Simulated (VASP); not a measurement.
The system is ZrSeS.

```xyz
3
Lattice="3.7677 0.0000 0.0000 -1.8839 3.2629 0.0000 0.0000 0.0000 6.1660" Properties=species:S:1:pos:R:3 pbc="T T T"
Zr    0.0000    0.0000    0.0000
Se    1.8839    1.0876    4.6990
S     0.0000    2.1753    1.4669
```

The cell comes from a database or a generator and needn't be the stable form of this composition.

```yaml
Program: VASP 6.6.1
Task: relaxation of cell and atoms
Functional: r2SCAN
Dispersion: rVV10
Potentials_or_basis: VASP PAW PBE potentials, release 64 (Zr_sv, Se, S)
Cutoff: 600 eV
k_mesh: 8 × 8 × 4
Occupations: gaussian, width 0.02 eV
Spin: no spin polarisation
```

At the start: pressure 0.4 GPa; volume 25.27 Å³/atom.

Question: Where does the relaxation end?

Answer: Over 19 steps the energy falls by 38.9 meV/atom and the volume is 24.30 Å³/atom (-3.8 %); space group P3m1 (No. 156, to 0.05 Å).

The path:
| step | energy change (eV) | largest force (eV/Å) | pressure (GPa) | volume (Å³) |
| --- | --- | --- | --- | --- |
| 1 | 0.0000 | 1.6554 | 0.36 | 75.80 |
| 2 | -0.1030 | 0.0544 | -1.44 | 76.43 |
| 3 | -0.1032 | 0.0391 | -1.38 | 76.40 |
| 4 | -0.1033 | 0.3942 | 1.35 | 74.08 |
| 5 | -0.1087 | 0.1741 | -0.04 | 75.22 |
| 6 | -0.1104 | 0.1220 | -0.04 | 74.97 |
| 7 | -0.1120 | 0.0689 | -0.01 | 74.46 |
| 8 | -0.1137 | 0.0308 | -0.16 | 74.23 |
| 9 | -0.1159 | 0.0818 | -0.54 | 73.53 |
| 10 | -0.1165 | 0.0524 | -0.30 | 73.19 |
| 11 | -0.1167 | 0.0488 | -0.04 | 72.84 |
| 12 | -0.1167 | 0.0488 | -0.04 | 72.86 |
| 13 | -0.1166 | 0.0495 | -0.17 | 73.02 |
| 14 | -0.1167 | 0.0490 | -0.07 | 72.88 |
| 15 | -0.1168 | 0.0341 | -0.05 | 72.88 |
| 16 | -0.1168 | 0.0063 | 0.00 | 72.89 |
| 17 | -0.1168 | 0.0059 | 0.00 | 72.89 |
| 18 | -0.1168 | 0.0073 | 0.00 | 72.89 |
| 19 | -0.1168 | 0.0044 | 0.00 | 72.89 |

Final structure:
```
Zr Se S
1.0
     3.73386    0.00000    0.00000
    -1.86693    3.23361    0.00000
     0.00000    0.00000    6.03693
Zr Se S
1 1 1
Cartesian
  0.0000 0.0000 0.0774
  1.8669 1.0779 4.4946
  0.0000 2.1557 1.4650
```

Caveat: the PAW data sets were made with another functional, which shifts forces and pressure a little.

Cost: the VASP run behind this (3 atoms in its input) took 36 min of wall time on one MPI rank of Intel Xeon Platinum 8488C (Sapphire Rapids). Launch command: `mpirun -np 1 vasp_std > vasp.out`. The host was shared with other jobs, which can slow a run.
